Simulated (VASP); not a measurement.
CrBr:

```
CELL_PARAMETERS angstrom
0.00000 2.66069 2.66069
2.66069 0.00000 2.66069
2.66069 2.66069 0.00000
ATOMIC_POSITIONS crystal
Cr 0.00000 0.00000 0.00000
Br 0.50000 0.50000 0.50000
```

The cell was built by a generator and needn't be a form met in nature.

Base run:

| Item | Value |
| --- | --- |
| Program | VASP 6.6.1 |
| Functional | r2SCAN |
| Potentials or basis | VASP PAW PBE potentials, release 64 (Cr_pv, Br) |
| Cutoff | 520 eV |
| k mesh | 6 × 6 × 6 |
| Occupations | fermi-dirac, width 0.1 eV |
| Spin | no spin polarisation |

Its results: band gap on the k mesh none (metal or under the smearing width); pressure -4.6 GPa.

Task: The run is repeated on the same cell with these changes: functional from r2SCAN to revPBE. What comes out?

Result: Band gap on the k mesh none (metal or under the smearing width); pressure -3.9 GPa.

Caveats: the PAW data sets were made with another functional, which shifts forces and pressure a little; an odd number of electrons without spin polarisation forces a metal; a magnetic or distorted state may lie lower; the run has no spin polarisation; semilocal functionals often make such compounds metallic where correlation or magnetic order opens a gap, which also shifts bond lengths.

Not every run made on this cell is shown here.

Wall time of the runs with 2 atoms in the input: revPBE single point, 9.2 s; r2SCAN single point, 49 s. They ran on one MPI rank of Intel Xeon Platinum 8488C (Sapphire Rapids). Launch command: `mpirun -np 1 vasp_std > vasp.out`. This isn't a like-for-like benchmark. The hosts were shared, so the times are rough.
